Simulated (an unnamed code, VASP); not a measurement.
## BAs (honeycomb BAs bilayer, AA'): VASP beside the unnamed code

Aim: how closely do two programs agree when they are given the same cell, functional and k mesh? Of the first pair: The structure shown is the start of the unnamed-code relaxation below; VASP solves that cell, so the two are compared at the walk's first step.

Program: the unnamed code. Level of theory: plane waves, with VASP 6.6.1 beside it; PBE with D3(BJ). Results are calculated unless marked as measured.

## (1) The starting structure

The cell holds 4 atoms: 2 As and 2 B. Its edges and angles: a = 3.390 Å, b = 3.390 Å, c = 37.000 Å, α = 90.0°, β = 90.0°, γ = 120.0°. Vacuum lies along c.

## (2) the unnamed code: relaxation, PBE with D3(BJ)

The unnamed code runs on its default PAW (the set named soft_2) files.

The two programs are compared at the cell with which this relaxation starts, whose forces are those of its first step.

input.yaml

```yaml
crystal:
  lattice:
    - [3.39, 0.0, 0.0]
    - [-1.695, 2.9358261188, 0.0]
    - [0.0, 0.0, 36.9999999988]
  atoms:
    - { symbol: As, position: [0.6666666667, 0.3333333333, 0.4594594595] }
    - { symbol: B, position: [0.3333333333, 0.6666666667, 0.4594594595] }
    - { symbol: As, position: [0.3333333333, 0.6666666667, 0.5405405405] }
    - { symbol: B, position: [0.6666666667, 0.3333333333, 0.5405405405] }
  periodic: [true, true, false]
kpoints:
  mp_grid: { grid: [12, 12, 1] }
hamiltonian:
  xc: pbe
  dispersion: d3bj
scf:
  occupations: { method: fermi_dirac, width: 0.05 }
  convergence: { dr2_threshold: 1.0e-09 }
relax:
  f_tol: 0.004
  max_steps: 90
  cell: {}
output:
  write_potential: true
  write_density: true
  volumetric_format: npy
```

On the command line:

```
dft run input.yaml --threads 2 --pin off --max-ram 3072MiB --backend cpu --events-out ev --progress --plain --runs-dir out
```

Numbers of over 12 decimals in the logs are rounded to 6 here.

Output:

```text
Warning: relax.cell: scf.convergence.dr2_threshold = 1e-9 eV is looser than the 2.36686390645e-10 eV advised for a relaxation that steers and ends on the stress (1e-10 eV for each atom of the cell: 4, times the square of relax.cell.stress_2d_tol = 0.05 N/m over 13.0 Å (the atoms' height at the walk's start and 5 Å past either face), 3.846e-2 GPa, over a crystal's default 0.05). What an SCF threshold leaves in a stress goes as its square root, and in the free energy as the threshold itself, and one threshold admits the most on a small cell: [figures from the program's tests cut] Set scf.convergence.dr2_threshold to 2.36686390645e-10 eV or tighter. [rest of the remark cut]
Engine: dft, aarch64-unknown-linux-gnu
Pseudopotentials: kind: paw
Pseudopotential: As, paw, valence charge 15, recommended cutoff 420 eV (normal), As.paw
Pseudopotential: B, paw, valence charge 3, recommended cutoff 420 eV (normal), B.paw
Functional definition: PBE
  parameter kappa = 0.804
  parameter beta = 0.066725
  exchange = pbe_x(kappa = kappa, mu = beta*pi^2/3)
  correlation = pbe_c(beta = beta)
Crystal: 4 atoms, lattice volume = 368.241 Å³
Basis set: ecut = 420 eV, 7227 PW (Γ), exchange–correlation on 48×48×500 points (8 copies of the dense FFT grid, shifted against one another)
Bands: 22, of which v1, the nominal top of the filled ones, is band 18 counted from 1 (17 counted from 0)
Symmetry: 12 space group operations
Space group: P-3m1 (ITA 164), of the structure as read, at distance tolerance 7.2e-5 Å
k-points: 19 of 144
Non-local potential: As, projectors of the file, l = 0: 2, l = 1: 2, l = 2: 3, l = 3: 1
Non-local potential: B, projectors of the file, l = 0: 2, l = 1: 2, l = 2: 1
PAW form: soft (Blöchl's): semilocal exchange-correlation on the pseudo side does not see the compensation charge
PAW one-centre angular grid: As, 590 points (default); XC on 64 Gauss nodes
PAW one-centre angular grid: B, 110 points (default); XC on 64 Gauss nodes
Initial density: superposition of atomic densities (neutral atoms: chi_scale 0, normalization atom), corrected by the library's trained network
Initial wavefunctions: pseudopotential atomic-orbital guess
Functional: x = pbe(κ = 0.804, μ = 0.219515), c = pbe(β = 0.066725)
SCF iter   1: F=—  HF=-10022.987469 eV  |F-HF|=—  |Δ(HF+E_count)|=         —  Δρ=1.54e-3  dr2=1.90e-2  ethr=1.77e-3  ⟨swp⟩=12.2  Hψ=2903  notcnv=0
preconditioner: auto → LDOS  [insulator: Δε(μ)=0.442 eV  Ē_g=9.550 eV  σ=0.050 eV  W_gap=0.98  n_scr=20 (ndim 8)  ℏωp=7.7 eV  f_vac=0.800  D(μ)=0.10/eV (n_scr^D=2)  ε∞_Penn≈1.7  β→1.0]
SCF iter   2: F=—  HF=-10022.985260 eV  |F-HF|=—  |Δ(HF+E_count)|=   2.21e-3  Δρ=1.03e-3  dr2=1.28e-2  ethr=5.28e-5  ⟨swp⟩=4.5  Hψ=1345  notcnv=0
SCF iter   3: F=—  HF=-10022.982322 eV  |F-HF|=—  |Δ(HF+E_count)|=   2.94e-3  Δρ=2.18e-4  dr2=6.98e-4  ethr=3.54e-5  ⟨swp⟩=4.4  Hψ=996  notcnv=0
SCF iter   4: F=—  HF=-10022.982193 eV  |F-HF|=—  |Δ(HF+E_count)|=   1.30e-4  Δρ=5.91e-5  dr2=1.68e-5  ethr=1.94e-6  ⟨swp⟩=3.0  Hψ=681  notcnv=0
SCF iter   5: F=—  HF=-10022.982196 eV  |F-HF|=—  |Δ(HF+E_count)|=   2.98e-6  Δρ=1.36e-5  dr2=1.80e-6  ethr=4.66e-8  ⟨swp⟩=3.4  Hψ=989  notcnv=0
SCF iter   6: F=—  HF=-10022.982160 eV  |F-HF|=—  |Δ(HF+E_count)|=   3.56e-5  Δρ=2.56e-6  dr2=2.72e-8  ethr=5.00e-9  ⟨swp⟩=3.6  Hψ=875  notcnv=0
SCF iter   7: F=—  HF=-10022.982160 eV  |F-HF|=—  |Δ(HF+E_count)|=   1.51e-7  Δρ=6.05e-7  dr2=1.35e-9  ethr=7.55e-11  ⟨swp⟩=3.5  Hψ=981  notcnv=0
SCF iter   8: F=-10022.982160 eV  HF=-10022.982160 eV  |F-HF|=1.54e-9  |Δ(HF+E_count)|=   1.79e-8  Δρ=9.19e-8  dr2=2.42e-11  ethr=2.78e-12  ⟨swp⟩=11.1  Hψ=3025  notcnv=0
SCF 1 converged in 8 iterations: F = -10022.982160 eV  dr2 = 2.42e-11
  greatest PAW one-centre occupation: 0.999 electrons in one spin orbital (limit 2), on the As atom at site 2 (counted from 0), in its partial waves of l = 2
relax step   1: F+E_penalty+E_count = -10022.98216008 eV  Δ(F+E_penalty+E_count) = +0.000e0 eV  max|allowed force component| = 6.461e-1 eV/Å  Δτ_max = 0.0000 Å  P = -0.979 N/m  Ω = 368.241 Å³  fix = [c, alpha, beta]  reactions: c +0.000 N/m  (8 SCF iters, accepted)
[...]
relax step   6: F+E_penalty+E_count = -10023.34734793 eV  Δ(F+E_penalty+E_count) = -4.664e-4 eV  max|allowed force component| = 1.021e-3 eV/Å  Δτ_max = 0.0184 Å  P = -0.021 N/m  Ω = 364.317 Å³  energy of the carried Pulay correction = +3.733e-4 eV  fix = [c, alpha, beta]  reactions: c -0.000 N/m  (7 SCF iters, accepted)
[...]
relax step   7: F+E_penalty+E_count = -10023.34700887 eV  Δ(F+E_penalty+E_count) = +3.391e-4 eV  max|allowed force component| = 1.029e-3 eV/Å  Δτ_max = 0.0000 Å  P = -0.026 N/m  Ω = 364.317 Å³  fix = [c, alpha, beta]  reactions: c -0.000 N/m  stress off target by 2.61e-2 N/m on what of the cell is left free  SCF on the basis re-selected at this cell (its energy is not comparable with the rows above)  (4 SCF iters)
basis re-selected at this cell: Δ(F+E_penalty+E_count) = +3.391e-4 eV, ΔP = -0.005 N/m vs the last step (what re-selecting the basis moved, of the pressure what is left beyond the Pulay correction that the steps carried, after the strain that the cell walked since its last selection, with what the two solves' SCF thresholds leave and, on support functions, any second-order correction that the steps lacked; it is no m [...]
WARN: The input density's exchange-correlation potential varies sharply where the density is thin. Do not read a vacuum level from v_tot or v_xc, or from such a field of the output density. On a cell that repeats whose density bears no net charge and no dipole along the vacuum's axis use v_es (v_loc + v_h of the components); under efield.dipole_correction with no amplitude use v_es + v_field, which holds any external [...]
SCF converged after 4 iterations
Free energy (F): -10023.347009 eV
Harris-Foulkes:  -10023.347009 eV  (|F-HF|=2.73e-11)
Internal energy: -10023.347002 eV  (E = F + TS)
E sigma→0 (E₀):  -10023.347005 eV
Entropy (-TS):   -0.000007 eV (-0.002 meV/atom)
Fermi energy:    -4.564181 eV
--- Per-component energies (eV) ---
  E_band       = -984.421416
  E_kinetic    = 299.559783
  E_local      = -86280.597187  (includes V_loc(G=0)·N_el)
  E_nonlocal   = -1315.094774
  E_hartree    = 43044.168721
  E_xc         = -219.824082
  E_vxc        = -231.038619  (∫ρ·V_xc dr)
  E_paw        = -3830.311507  (= ΣΔE_a)
  E_vpaw       = 454.411875  (= ΣTr[D̂ρ^β])
  E_aug_tail   = 0.000008  (compensation charges beyond the density's cutoff)
  E_ewald      = 38279.446560
  E_disp       = -0.694525  (pairwise vdW)
  E_smearing   = -0.000007  (= −TS)
  E_closure    = -0.000000  (closes the sum)
  Σ components = -10023.347009   (vs F -10023.347009, Δ=0.00e0)
--- Forces (eV/Å), atoms counted from 1 ---
  atom   1  As     0.00000000     0.00000000     0.00102873
  atom   2  B     -0.00000000    -0.00000000    -0.00085743
  atom   3  As     0.00000000    -0.00000000    -0.00102873
  atom   4  B      0.00000000     0.00000000     0.00085743
  max |Σ_I F_I| component: 5.78e-19 eV/Å
--- 2D stress c σ (N/m, compression-positive) ---
       -0.026109      -0.000000      -0.000000
       -0.000000      -0.026109       0.000000
       -0.000000       0.000000      -0.000000
  P = ½ c Tr σ = -0.0261 N/m
--- Band table (eV; the first three rows and the last of 19) ---
  k-point 0: bands = [... 14 lower, -6.4689, -6.4689, -6.4325, -6.4325, -1.3054, -1.1508, -0.9407, -0.6187]
  k-point 1: bands = [... 14 lower, -7.1084, -7.0619, -6.6823, -6.6439, -1.1873, -0.9893, -0.8399, -0.5056]
  k-point 2: bands = [... 14 lower, -8.4366, -8.0133, -7.1760, -7.1341, -1.2795, -1.1660, -0.8080, -0.1642]
  k-point 18: bands = [... 14 lower, -10.9982, -10.9152, -5.0772, -5.0772, -4.0370, -4.0370, 0.7799, 1.7560]
  the weakly bound empty levels are not read free of the cell's end (no_gap_told)
--- Relaxed structure (6 steps of the walk, 6 accepted, 1 SCFs on fresh bases) ---
  F+E_penalty+E_count = -10023.34700887 eV   max|allowed force component| = 1.029e-3 eV/Å   (the final SCF, on the basis selected at the relaxed cell)
  cell:  # Å, volume = 364.3175 Å³
    - [3.371893, 0.0, 0]
    - [-1.685947, 2.920145, 0]
    - [0, 0, 36.9999999988]
  atoms:
    - { symbol: As, position: [0.666667, 0.333333, 0.445580] }
    - { symbol: B, position: [0.333333, 0.666667, 0.445441] }
    - { symbol: As, position: [0.333333, 0.666667, 0.554420] }
    - { symbol: B, position: [0.666667, 0.333333, 0.554559] }
```

Elapsed: 67 s, on 2 threads of Arm Neoverse N1, shared host; peak memory 0.6 GiB.

The column dr2 measures how far the density is from self-consistency, as an energy; F and HF (Harris–Foulkes) agree once it is small.

## (3) VASP: single point, PBE with D3(BJ), start cell, pair 1

The same cell, functional, mesh and smearing now go to VASP, with its own data sets.

Lines of VASP's logs that name or quote its potential files are left out.

INCAR

```
SYSTEM = BAs
PREC = Accurate
ENCUT = 420
EDIFF = 1E-06
NELM = 120
ISMEAR = -1
SIGMA = 0.05
LREAL = .FALSE.
ALGO = Normal
GGA = PE
IVDW = 12
NBANDS = 14
LORBIT = 11
LWAVE = .FALSE.
LCHARG = .FALSE.
ISIF = 2
LDIPOL = .TRUE.
IDIPOL = 3
DIPOL = 0.5 0.5 0.5
LVHAR = .TRUE.
LASPH = .TRUE.
GGA_COMPAT = .FALSE.
EFERMI = MIDGAP
NELMDL = -8
```

POSCAR

```
BAs
1.0
    3.3900000000      0.0000000000      0.0000000000
   -1.6950000000      2.9358260000      0.0000000000
    0.0000000000      0.0000000000     37.0000000000
As B
2 2
Direct
    0.6666667234      0.3333334469      0.4594594595
    0.3333333901      0.6666667802      0.5405405405
    0.3333333901      0.6666667802      0.4594594595
    0.6666667234      0.3333334469      0.5405405405
```

KPOINTS

```
Automatic mesh
0
Gamma
12 12 1
0 0 0
```

The projector-augmented-wave data sets are As and B (PBE family, release 64).

On the command line:

```
mpirun -np 1 vasp_std
```

Output:

```text
[banner, memory and clock lines left out]
running    1 mpi-ranks, on    1 nodes
 distrk:  each k-point on    1 cores,    1 groups
 distr:  one band on    1 cores,    1 groups

 POSCAR found type information on POSCAR AsB
 POSCAR found :  2 types and       4 ions
 LDA part: xc-table for (Slater+PW92), standard interpolation
 POSCAR, INCAR and KPOINTS ok, starting setup
 FFT: planning ... GRIDC
 FFT: planning ... GRID_SOFT
 FFT: planning ... GRID
 WAVECAR not read
 entering main loop
       N       E                     dE             d eps       ncg     rms          rms(c)
DAV:   1     0.112347813770E+03    0.11235E+03   -0.40576E+03   532   0.637E+02
DAV:   2    -0.742575552038E+01   -0.11977E+03   -0.10951E+03   890   0.131E+02
DAV:   3    -0.216258183625E+02   -0.14200E+02   -0.13959E+02   706   0.601E+01
DAV:   4    -0.219959665649E+02   -0.37015E+00   -0.36856E+00   724   0.115E+01
DAV:   5    -0.220073141667E+02   -0.11348E-01   -0.11304E-01   746   0.190E+00
DAV:   6    -0.220077538410E+02   -0.43967E-03   -0.43962E-03   742   0.386E-01
DAV:   7    -0.220077741941E+02   -0.20353E-04   -0.20352E-04   786   0.707E-02
DAV:   8    -0.220077746694E+02   -0.47536E-06   -0.47570E-06   702   0.108E-02    0.719E+00
DAV:   9    -0.209046613080E+02    0.11031E+01   -0.24524E+00   700   0.904E+00    0.366E+00
DAV:  10    -0.207952018143E+02    0.10946E+00   -0.21031E-01   736   0.285E+00    0.186E+00
DAV:  11    -0.207497720679E+02    0.45430E-01   -0.11626E-01   718   0.180E+00    0.359E-01
DAV:  12    -0.207483196584E+02    0.14524E-02   -0.47376E-03   750   0.426E-01    0.176E-01
DAV:  13    -0.207475000673E+02    0.81959E-03   -0.29765E-03   730   0.284E-01    0.716E-02
DAV:  14    -0.207471920545E+02    0.30801E-03   -0.24926E-04   700   0.101E-01    0.536E-02
DAV:  15    -0.207471979405E+02   -0.58860E-05   -0.47552E-04   670   0.102E-01    0.254E-02
DAV:  16    -0.207474911442E+02   -0.29320E-03   -0.10738E-04   562   0.550E-02    0.257E-02
DAV:  17    -0.207476922965E+02   -0.20115E-03   -0.33754E-05   610   0.302E-02    0.659E-03
DAV:  18    -0.207478069679E+02   -0.11467E-03   -0.57615E-06   628   0.130E-02    0.741E-03
DAV:  19    -0.207478774511E+02   -0.70483E-04   -0.17697E-06   630   0.598E-03    0.215E-03
DAV:  20    -0.207479106575E+02   -0.33206E-04   -0.23652E-06   628   0.423E-03    0.240E-03
DAV:  21    -0.207479302516E+02   -0.19594E-04   -0.58414E-07   642   0.303E-03    0.130E-03
DAV:  22    -0.207479388309E+02   -0.85793E-05   -0.23547E-07   476   0.173E-03    0.464E-04
DAV:  23    -0.207479431402E+02   -0.43093E-05   -0.11633E-07   506   0.119E-03    0.228E-04
DAV:  24    -0.207479441171E+02   -0.97681E-06   -0.26569E-08   530   0.496E-04
   1 F= -.21579874E+02 E0= -.21578802E+02  d E =-.214319E-02
```

Hardware: 1 MPI rank of Intel Xeon 6975P-C (Granite Rapids), shared host.

[end of part 1 of 2]

[Lines on the potential files, build, host, timing and source positions are cut from VASP's logs without a mark.]

[Logs are printed without paths, hosts, clocks, repeated set-up lines and the standing remarks that a program may print on its own settings, such as how far it seeks lower states.]

[Hosts, paths, dates, database ids (printed as entryN), source tags and the programs' standing remarks are cut or masked in the printed files.]

[VASP runs that did not converge can be left out without a line of their own.]
